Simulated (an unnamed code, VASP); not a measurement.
**Cross-check of Bi between VASP and the unnamed code**

Wanted: the spread between two codes on one cell, functional and k mesh. The cell is taken from a series of runs on this material, whose earlier steps may have relaxed, scaled, displaced or heated it; both programs get it as it stands.

Method: plane waves, with VASP 6.6.1 beside it; PBE, in the unnamed code.

## 1. The starting structure

The cell holds 2 atoms: 2 Bi. Its edges and angles: a = 4.340 Å, b = 4.340 Å, c = 27.260 Å, α = 90.0°, β = 90.0°, γ = 120.0°. Vacuum lies along c.

## 2. VASP: zone-centre phonons, PBE

Second derivatives magnify differences that forces hide, and they need a tight electronic threshold.

Lines of VASP's logs that name or quote its potential files are left out.

Contents of INCAR:

```
SYSTEM = Bi
PREC = Accurate
ENCUT = 500
EDIFF = 1E-08
NELM = 120
ISMEAR = 0
SIGMA = 0.01
LREAL = .FALSE.
ALGO = Normal
GGA = PE
NBANDS = 21
LORBIT = 11
LWAVE = .FALSE.
LCHARG = .FALSE.
ISIF = 2
IBRION = 8
LASPH = .TRUE.
GGA_COMPAT = .FALSE.
EFERMI = MIDGAP
NELMDL = -8
KPAR = 2
```

Contents of POSCAR:

```
Bi
1.0
    4.3403233605      0.0000000000      0.0000000000
   -2.1701616802      3.7588302908      0.0000000000
    0.0000000000      0.0000000000     27.2600000000
Bi
2
Direct
    0.3333333334      0.6666666668      0.3984945174
    0.6666666668      0.3333333334      0.3351811979
```

Contents of KPOINTS:

```
Automatic mesh
0
Gamma
9 9 1
0 0 0
```

PAW data sets: Bi_d (PBE family, release 64).

Started as:

```
$ mpirun -np 2 vasp_std
```

Numbers of over 12 decimals in the logs are rounded to 6 here.

The program printed:

```text
[banner, memory and clock lines left out]
running    2 mpi-ranks, on    1 nodes
 distrk:  each k-point on    1 cores,    2 groups
 distr:  one band on    1 cores,    1 groups

 POSCAR found type information on POSCAR Bi
 POSCAR found :  1 types and       2 ions
 LDA part: xc-table for (Slater+PW92), standard interpolation
 POSCAR, INCAR and KPOINTS ok, starting setup
 FFT: planning ... GRIDC
 FFT: planning ... GRID_SOFT
 FFT: planning ... GRID
 WAVECAR not read
 entering main loop
       N       E                     dE             d eps       ncg     rms          rms(c)
DAV:   1     0.203984771129E+03    0.20398E+03   -0.13256E+04   720   0.101E+03
DAV:   2     0.807880412180E+01   -0.19591E+03   -0.19285E+03   587   0.285E+02
DAV:   3    -0.707364646866E+01   -0.15152E+02   -0.15089E+02   605   0.975E+01
DAV:   4    -0.759219664366E+01   -0.51855E+00   -0.51835E+00   641   0.189E+01
DAV:   5    -0.760962195865E+01   -0.17425E-01   -0.17425E-01   711   0.347E+00
DAV:   6    -0.761028717072E+01   -0.66521E-03   -0.66521E-03   760   0.574E-01
DAV:   7    -0.761030481731E+01   -0.17647E-04   -0.17646E-04   735   0.741E-02
DAV:   8    -0.761030544069E+01   -0.62338E-06   -0.62327E-06   773   0.118E-02    0.146E+00
DAV:   9    -0.757774928173E+01    0.32556E-01   -0.19376E-02   579   0.103E+00    0.898E-01
DAV:  10    -0.755216744596E+01    0.25582E-01   -0.58009E-02   577   0.160E+00    0.150E-01
DAV:  11    -0.755142578048E+01    0.74167E-03   -0.49954E-03   596   0.442E-01    0.377E-02
DAV:  12    -0.755120849578E+01    0.21728E-03   -0.32922E-04   587   0.117E-01    0.262E-02
DAV:  13    -0.755110494193E+01    0.10355E-03   -0.48691E-04   571   0.113E-01    0.141E-02
DAV:  14    -0.755119071978E+01   -0.85778E-04   -0.47035E-05   651   0.338E-02    0.963E-03
[...]
DAV:  20    -0.755165763331E+01   -0.12991E-04   -0.37877E-07   453   0.208E-03    0.450E-04
DAV:  21    -0.755166583662E+01   -0.82033E-05   -0.23737E-07   456   0.147E-03    0.233E-04
DAV:  22    -0.755166824038E+01   -0.24038E-05   -0.58939E-08   438   0.958E-04    0.980E-05
DAV:  23    -0.755166921007E+01   -0.96970E-06   -0.30547E-08   443   0.609E-04    0.463E-05
DAV:  24    -0.755166935237E+01   -0.14230E-06    0.40934E-10   461   0.340E-04    0.479E-05
DAV:  25    -0.755166940265E+01   -0.50283E-07    0.21122E-09   403   0.132E-04    0.143E-05
DAV:  26    -0.755166942039E+01   -0.17735E-07    0.25440E-09   423   0.822E-05    0.962E-06
DAV:  27    -0.755166942540E+01   -0.50118E-08    0.26395E-09   376   0.596E-05
   1 F= -.75516694E+01 E0= -.75516694E+01  d E =0.000000E+00
 Linear response reoptimize wavefunctions to high precision
DAV:   1    -0.755166942688E+01   -0.14825E-08    0.27324E-09   369   0.274E-05
DAV:   2    -0.755166942685E+01    0.32742E-10    0.27537E-09   377   0.132E-05
DAV:   3    -0.755166942689E+01   -0.40018E-10    0.27357E-09   367   0.668E-06
 Linear response DOF=           2
 Linear response progress:
  Degree of freedom:   1/  2
       N       E                     dE             d eps       ncg     rms          rms(c)
RMM:   1    -0.324605833991E+00   -0.32461E+00    0.21274E-01  2296   0.843E+00
RMM:   2    -0.333020753323E+00   -0.84149E-02   -0.23385E-02  2948   0.116E+00    0.407E-02
RMM:   3    -0.333207790416E+00   -0.18704E-03   -0.18038E-03  3126   0.326E-01    0.253E-02
RMM:   4    -0.333093103882E+00    0.11469E-03   -0.13940E-04  3160   0.105E-01    0.577E-03
RMM:   5    -0.333117251156E+00   -0.24147E-04   -0.95675E-06  3111   0.310E-02    0.245E-03
RMM:   6    -0.333137588226E+00   -0.20337E-04   -0.70928E-07  3305   0.143E-02    0.877E-04
RMM:   7    -0.333142061338E+00   -0.44731E-05    0.20565E-06  3356   0.576E-03    0.524E-04
RMM:   8    -0.333143981280E+00   -0.19199E-05    0.18501E-06  3338   0.266E-03    0.173E-04
RMM:   9    -0.333141827933E+00    0.21533E-05    0.13514E-06  3374   0.821E-04    0.546E-05
RMM:  10    -0.333141310356E+00    0.51758E-06    0.75065E-07  3418   0.333E-04    0.202E-05
RMM:  11    -0.333141545610E+00   -0.23525E-06   -0.13355E-07  3334   0.161E-04    0.763E-06
RMM:  12    -0.333141636240E+00   -0.90630E-07   -0.93063E-08  3365   0.887E-05    0.333E-06
RMM:  13    -0.333141655769E+00   -0.19530E-07   -0.42636E-08  3369   0.518E-05    0.156E-06
RMM:  14    -0.333141671140E+00   -0.15371E-07    0.10940E-07  3265   0.309E-05    0.958E-07
RMM:  15    -0.333141725183E+00   -0.54043E-07   -0.19428E-07  3198   0.184E-05    0.449E-07
RMM:  16    -0.333141707268E+00    0.17915E-07    0.73363E-09  2709   0.101E-05    0.252E-07
RMM:  17    -0.333141710398E+00   -0.31300E-08    0.11630E-10  2406   0.602E-06    0.909E-08
 first order change of Fermi-energy  -0.79813E+00
 force on displaced ion       1 direction 1 :  -4.836  -0.000  -0.000
 Linear response progress:
  Degree of freedom:   2/  2
       N       E                     dE             d eps       ncg     rms          rms(c)
RMM:   1    -0.361883327560E+00   -0.36188E+00    0.24808E-01   670   0.851E+00
RMM:   2    -0.370869487439E+00   -0.89862E-02   -0.23641E-02   869   0.118E+00    0.552E-02
RMM:   3    -0.370804066903E+00    0.65421E-04   -0.18265E-03   913   0.342E-01    0.321E-02
RMM:   4    -0.370568715287E+00    0.23535E-03   -0.24330E-04   921   0.132E-01    0.121E-02
RMM:   5    -0.370554815423E+00    0.13900E-04   -0.35004E-05   966   0.472E-02    0.554E-03
RMM:   6    -0.370600820905E+00   -0.46005E-04   -0.56620E-06   961   0.169E-02    0.171E-03
RMM:   7    -0.370619877315E+00   -0.19056E-04   -0.14119E-06   985   0.758E-03    0.922E-04
RMM:   8    -0.370636050351E+00   -0.16173E-04   -0.55030E-07   820   0.424E-03    0.421E-04
RMM:   9    -0.370644486672E+00   -0.84363E-05   -0.27400E-07   928   0.251E-03    0.297E-04
RMM:  10    -0.370649569828E+00   -0.50832E-05   -0.23533E-07   862   0.145E-03    0.146E-04
RMM:  11    -0.370651803852E+00   -0.22340E-05   -0.15618E-07   976   0.904E-04    0.936E-05
RMM:  12    -0.370652949441E+00   -0.11456E-05   -0.15601E-07   849   0.606E-04    0.461E-05
RMM:  13    -0.370653298539E+00   -0.34910E-06   -0.55800E-08  1014   0.358E-04    0.348E-05
RMM:  14    -0.370653412039E+00   -0.11350E-06    0.98295E-08   884   0.241E-04    0.271E-05
RMM:  15    -0.370653605116E+00   -0.19308E-06   -0.74142E-08   886   0.107E-04    0.147E-05
RMM:  16    -0.370653845701E+00   -0.24059E-06   -0.36730E-08   980   0.970E-05    0.590E-06
RMM:  17    -0.370653866922E+00   -0.21221E-07    0.47833E-08   988   0.463E-05    0.364E-06
RMM:  18    -0.370653867884E+00   -0.96209E-09   -0.21230E-08   982   0.371E-05    0.268E-06
 first order change of Fermi-energy   0.24399E+01
 force on displaced ion       1 direction 3 :  -0.000   0.000  -7.582
 Linear response finished
```

OUTCAR, selected parts (step 2):

```text
ion  position               nearest neighbor table
   1  0.333  0.667  0.398-   2 3.04   2 3.04   2 3.04
   2  0.667  0.333  0.335-   1 3.04   1 3.04   1 3.04

  LATTYP: Found a hexagonal cell.
 ALAT       =     4.3403233605
 C/A-ratio  =     6.2806380391

 Subroutine GETGRP returns: Found 12 space group operations
 (whereof  6 operations were pure point group operations)

The static configuration has the point symmetry C_3v.
 The point group associated with its full space group is D_3d.

 Found     12 irreducible k-points:

   k-points           NKPTS =     12   k-points in BZ     NKDIM =     12   number of bands    NBANDS=     21

   dimension x,y,z NGX =    32 NGY =   32 NGZ =  200
   dimension x,y,z NGXF=    64 NGYF=   64 NGZF=  400

   ENCUT  =  500.0 eV  36.75 Ry    6.06 a.u.   7.91  7.91 49.70*2*pi/ulx,y,z

   NELECT =      30.0000    total number of electrons

 k-points in reciprocal lattice and weights: Automatic mesh
   0.00000000  0.00000000  0.00000000       0.012
   0.11111111 -0.00000000  0.00000000       0.074
   0.22222222 -0.00000000  0.00000000       0.074
   0.33333333  0.00000000  0.00000000       0.074
   0.44444444 -0.00000000  0.00000000       0.074
   0.11111111  0.11111111  0.00000000       0.074
   0.22222222  0.11111111  0.00000000       0.148
   0.33333333  0.11111111  0.00000000       0.148
   0.44444444  0.11111111  0.00000000       0.074
   0.22222222  0.22222222  0.00000000       0.074
   0.33333333  0.22222222  0.00000000       0.148
   0.33333333  0.33333333  0.00000000       0.025

 average (electrostatic) potential at core
       1-113.0988       2-113.0988

  Total       -0.0185849     -0.0185849      0.0015390     -0.0000000      0.0000000     -0.0000000
  in kB       -0.0669532     -0.0669532      0.0055444     -0.0000000      0.0000000     -0.0000000
  external PRESSURE =      -0.0427873 kB  Pullay stress =       0.0000000 kB

  energy-cutoff  :      500.00
  volume of cell :      444.73
      direct lattice vectors                 reciprocal lattice vectors
     4.340323361  0.000000000  0.000000000     0.230397580  0.133020105  0.000000000
    -2.170161680  3.758830291  0.000000000     0.000000000  0.266040210  0.000000000
     0.000000000  0.000000000 27.260000000     0.000000000  0.000000000  0.036683786

 POSITION                                       TOTAL-FORCE (eV/Angst)
 -----------------------------------------------------------------------------------
      0.00000      2.50589     10.86296         0.000000     -0.000000      0.016966
      2.17016      1.25294      9.13704        -0.000000      0.000000     -0.016966
 -----------------------------------------------------------------------------------
    total drift:                               -0.000000     -0.000001      0.000149

 Eigenvectors and eigenvalues of the dynamical matrix
 ----------------------------------------------------

   1 f  =    4.211202 THz    26.459762 2PiTHz  140.470576 cm-1    17.416124 meV
             X         Y         Z           dx          dy          dz
      0.000000  2.505887 10.862961    -0.000000    0.000000    0.707107
      2.170162  1.252943  9.137039     0.000000    0.000000   -0.707107

   2 f  =    3.363261 THz    21.131990 2PiTHz  112.186300 cm-1    13.909322 meV
             X         Y         Z           dx          dy          dz
      0.000000  2.505887 10.862961     0.620403    0.339263    0.000000
      2.170162  1.252943  9.137039    -0.620403   -0.339263    0.000000

   3 f  =    3.363261 THz    21.131990 2PiTHz  112.186300 cm-1    13.909322 meV
             X         Y         Z           dx          dy          dz
      0.000000  2.505887 10.862961     0.339263   -0.620403    0.000000
      2.170162  1.252943  9.137039    -0.339263    0.620403    0.000000

   4 f  =    0.000000 THz     0.000000 2PiTHz    0.000001 cm-1     0.000000 meV
             X         Y         Z           dx          dy          dz
      0.000000  2.505887 10.862961    -0.707107    0.000002   -0.000000
      2.170162  1.252943  9.137039    -0.707107    0.000002    0.000000

   5 f  =    0.000000 THz     0.000000 2PiTHz    0.000000 cm-1     0.000000 meV
             X         Y         Z           dx          dy          dz
      0.000000  2.505887 10.862961    -0.000000    0.000000    0.707107
      2.170162  1.252943  9.137039     0.000000    0.000000    0.707107

   6 f/i=    0.000000 THz     0.000000 2PiTHz    0.000001 cm-1     0.000000 meV
             X         Y         Z           dx          dy          dz
      0.000000  2.505887 10.862961    -0.000002   -0.707107    0.000000
      2.170162  1.252943  9.137039    -0.000002   -0.707107    0.000000

 ELASTIC MODULI CONTR FROM IONIC RELAXATION (kBar)
 Direction    XX          YY          ZZ          XY          YZ          ZX
 --------------------------------------------------------------------------------
 XX         -29.5690    -11.1316    -40.1530     -0.0000    -20.7202     -0.0000
 YY         -11.1316    -29.5690    -40.1530     -0.0000     20.7202      0.0000
 ZZ         -40.1530    -40.1530    -79.2253     -0.0000      0.0000      0.0000
 XY          -0.0000     -0.0000     -0.0000     -9.2187      0.0000    -21.4464
 YZ         -20.7202     20.7202      0.0000      0.0000    -46.5714     -0.0000
 ZX          -0.0000      0.0000      0.0000    -21.4464     -0.0000    -49.8931
 --------------------------------------------------------------------------------
```

## 3. The unnamed code: zone-centre phonons, PBE

The unnamed code runs on its default PAW (the set named soft_2) files.

The same cell, functional and mesh now go to the unnamed code, which takes its cutoff from its data sets.

Contents of input.yaml:

```yaml
crystal:
  lattice:
    - [4.3403233605, 0.0, 0.0]
    - [-2.1701616802, 3.7588302908, 0.0]
    - [0.0, 0.0, 27.26]
  atoms:
    - { symbol: Bi, position: [0.3333333333, 0.6666666667, 0.3984945174] }
    - { symbol: Bi, position: [0.6666666667, 0.3333333333, 0.3351811979] }
  symmetry: { detect: false }
  periodic: [true, true, false]
kpoints:
  mp_grid: { grid: [9, 9, 1] }
hamiltonian:
  xc: pbe
scf:
  occupations: { method: fixed }
output:
  eigenvalues: true
phonons:
  method: dfpt
```

Started as:

```
$ dft run input.yaml --threads 8 --pin off --max-ram 14336MiB --backend cpu --events-out ev --progress --plain --runs-dir out
```

The program printed:

```text
Engine: dft, aarch64-unknown-linux-gnu
Pseudopotentials: kind: paw
Pseudopotential: Bi, paw, valence charge 15, recommended cutoff 420 eV (normal), Bi.paw
Functional definition: PBE
  parameter kappa = 0.804
  parameter beta = 0.066725
  exchange = pbe_x(kappa = kappa, mu = beta*pi^2/3)
  correlation = pbe_c(beta = beta)
Crystal: 2 atoms, lattice volume = 444.734 Å³
Basis set: ecut = 420 eV, 8749 PW (Γ), exchange–correlation on 60×60×384 points (8 copies of the dense FFT grid, shifted against one another)
Bands: 19, of which v1, the nominal top of the filled ones, is band 15 counted from 1 (14 counted from 0)
Symmetry: 1 space group operations
k-points: 41 of 81 (time reversal used)
Non-local potential: Bi, projectors of the file, l = 0: 2, l = 1: 2, l = 2: 2, l = 3: 2
PAW form: soft (Blöchl's): semilocal exchange-correlation on the pseudo side does not see the compensation charge
PAW one-centre angular grid: Bi, 590 points (default); XC on 64 Gauss nodes
Initial density: superposition of atomic densities (neutral atoms: chi_scale 0, normalization atom), corrected by the library's trained network
Initial wavefunctions: pseudopotential atomic-orbital guess
Functional: x = pbe(κ = 0.804, μ = 0.219515), c = pbe(β = 0.066725)
SCF iter   1: F=—  HF=-24792.879972 eV  |F-HF|=—  |Δ(HF+E_count)|=         —  Δρ=4.60e-4  dr2=1.44e-3  ethr=1.77e-3  ⟨swp⟩=8.2  Hψ=4353  notcnv=0  defer=72
preconditioner: auto → Resta (q_TF=auto, 1.741 Å⁻¹)  ε∞=1.5  [insulator: Δε(μ)=0.594 eV  Ē_g=7.454 eV  n_scr=44 (ndim 8)  ℏωp=5.3 eV  f_vac=0.773  ε∞_Penn≈1.5  vacuum switching on, ρ_ref=4.0e-3 e/Å³]
SCF iter   2: F=—  HF=-24792.882395 eV  |F-HF|=—  |Δ(HF+E_count)|=   2.42e-3  Δρ=2.51e-4  dr2=4.06e-4  ethr=4.81e-6  ⟨swp⟩=5.1  Hψ=2440  notcnv=0  defer=80
SCF iter   3: F=—  HF=-24792.884192 eV  |F-HF|=—  |Δ(HF+E_count)|=   1.80e-3  Δρ=7.94e-5  dr2=7.94e-5  ethr=1.35e-6  ⟨swp⟩=4.0  Hψ=1737  notcnv=0  defer=80
SCF iter   4: F=—  HF=-24792.884182 eV  |F-HF|=—  |Δ(HF+E_count)|=   1.02e-5  Δρ=1.84e-5  dr2=4.19e-6  ethr=2.65e-7  ⟨swp⟩=3.0  Hψ=1554  notcnv=0  defer=80
SCF iter   5: F=—  HF=-24792.884190 eV  |F-HF|=—  |Δ(HF+E_count)|=   7.87e-6  Δρ=2.89e-5  dr2=5.60e-5  ethr=1.40e-8  ⟨swp⟩=3.8  Hψ=1811  notcnv=0  defer=79
SCF iter   6: F=—  HF=-24792.884184 eV  |F-HF|=—  |Δ(HF+E_count)|=   5.82e-6  Δρ=4.02e-6  dr2=3.17e-7  ethr=1.40e-8  ⟨swp⟩=3.6  Hψ=1581  notcnv=0  defer=80
SCF iter   7: F=—  HF=-24792.884325 eV  |F-HF|=—  |Δ(HF+E_count)|=   1.40e-4  Δρ=7.22e-7  dr2=2.36e-9  ethr=1.06e-9  ⟨swp⟩=2.4  Hψ=1114  notcnv=0  defer=77
SCF iter   8: F=-24792.884325 eV  HF=-24792.884325 eV  |F-HF|=2.84e-10  |Δ(HF+E_count)|=   3.53e-8  Δρ=1.17e-7  dr2=7.87e-11  ethr=1.00e-12  ⟨swp⟩=24.9  Hψ=10456  notcnv=0
SCF 1 converged in 8 iterations: F = -24792.884325 eV  dr2 = 7.87e-11
  greatest PAW one-centre occupation: 0.987 electrons in one spin orbital (limit 2), on the Bi atom at site 0 (counted from 0), in its partial waves of l = 2
DFPT response loops at Γ: preconditioner auto → none (the input reference at scf.mixing.eps_inf says where Resta's filter doesn't serve); β = 0.50; Broyden in place of MSR1
SCF converged after 8 iterations
Free energy (F): -24792.884325 eV
Harris-Foulkes:  -24792.884325 eV  (|F-HF|=2.84e-10)
Internal energy: -24792.884325 eV  (E = F + TS)
E sigma→0 (E₀):  -24792.884325 eV
Fermi energy:    -4.171898 eV
--- Per-component energies (eV) ---
  E_band       = -624.319313
  E_kinetic    = 604.079719
  E_local      = -31481.134448  (includes V_loc(G=0)·N_el)
  E_nonlocal   = 1118.365948
  E_hartree    = 14996.612253
  E_xc         = -301.064336
  E_vxc        = -286.453057  (∫ρ·V_xc dr)
  E_paw        = -21326.627007  (= ΣΔE_a)
  E_vpaw       = -572.400506  (= ΣTr[D̂ρ^β])
  E_aug_tail   = -0.000872  (compensation charges beyond the density's cutoff)
  E_ewald      = 11596.884419
  E_smearing   = -0.000000  (= −TS)
  E_closure    = 0.000000  (closes the sum)
  Σ components = -24792.884325   (vs F -24792.884325, Δ=0.00e0)
--- Band table (eV; the first three rows and the last of 41) ---
  k-point 0: bands = [... 11 lower, -12.5861, -4.9413, -4.1719, -4.1719, -3.5938, -1.6143, -1.6143, -0.3822]
  k-point 1: bands = [... 11 lower, -12.6295, -5.2673, -4.9125, -4.4231, -2.7802, -1.9504, -1.4024, -0.2310]
  k-point 2: bands = [... 11 lower, -12.8001, -6.3583, -4.9641, -4.9091, -3.1317, -1.4433 (-1.4432°), -1.0908, 0.0835]
  k-point 40: bands = [... 11 lower, -13.4499, -7.0865, -6.0575, -5.4301, -2.5874, -1.6181, -1.3131, 0.9584]
  ° read free of the cell's end (the report's vacuum.weakly_bound_levels)
--- Phonons (Γ-DFPT): 6 representative perturbations + reference, on 41 of 81 k-points (Σ response iterations 18) ---
  k mesh reduced under 1 symmetry operation, with k and −k counted as one. Each operation leaves every solved perturbation unchanged. A smaller set is not used because the run's symmetry group and k mesh have no further operation
  ASR residual: 3.094e-4 → 0.000e0 eV/Å²; symmetrization residual: 2.048e-5 eV/Å²
  ASR residual per site (eV/Å²): 2.84e-4 3.09e-4
  Γ frequencies (cm⁻¹): 0.00 0.00 0.00 111.79 111.79 139.71
  non-analytic LO–TO correction: not included (Born effective charges unavailable; polar crystals: no LO–TO splitting at Γ)
```

The job ended after 31 s (8 threads of Arm Neoverse V1, shared host).

Reading the cycles: dr2 is the Hartree energy of the density residual (eV), the measure of convergence; HF is the Harris–Foulkes estimate of the energy, which meets the free energy F at convergence.

## 4. Side by side

Known differences besides the potentials themselves: fixed occupations in the unnamed code, narrow Gaussian smearing in VASP; the unnamed code cuts the interaction across the vacuum, VASP repeats the sheet without a dipole correction; the cutoff is 420 eV in the unnamed code and 500 eV in VASP. Total energies have different zeros and are not compared.

Both answers:

```csv
quantity,unnamed code,VASP,difference
optical mode 1 to 2 (cm⁻¹),111.8,112.2,-0.35 %
optical mode 3 (cm⁻¹),139.7,140.5,-0.54 %
```

Modes are paired by rising frequency, not by their patterns, so a pair may set unlike modes beside each other; they are those without the splitting of longitudinal modes. Where the cell holds vacuum, a pressure given here is an average over it and none of the material.

## 5. What came out

* r.m.s. difference of the optical zone-centre modes, each program's sorted by frequency (zone-centre phonons, PBE): 0.55 cm⁻¹
* difference in optical mode 3 (zone-centre phonons, PBE): -0.5 %

In words: The r.m.s. difference of the optical zone-centre modes, each program's sorted by frequency is 0.55 cm⁻¹ (zone-centre phonons, PBE). Among the rows given in per cent, the largest difference of the zone-centre phonons, PBE pair is in optical mode 3, -0.5 %. Such differences can come from data sets, numerical settings and the points named under the comparisons, not from the functional's error against experiment.

[Lines on the potential files, build, host, timing and source positions are cut from VASP's logs without a mark.]

[Logs are printed without paths, hosts, clocks, repeated set-up lines and the standing remarks that a program may print on its own settings, such as how far it seeks lower states.]

[Hosts, paths, dates, database ids (printed as entryN), source tags and the programs' standing remarks are cut or masked in the printed files.]

[VASP runs that did not converge can be left out without a line of their own.]
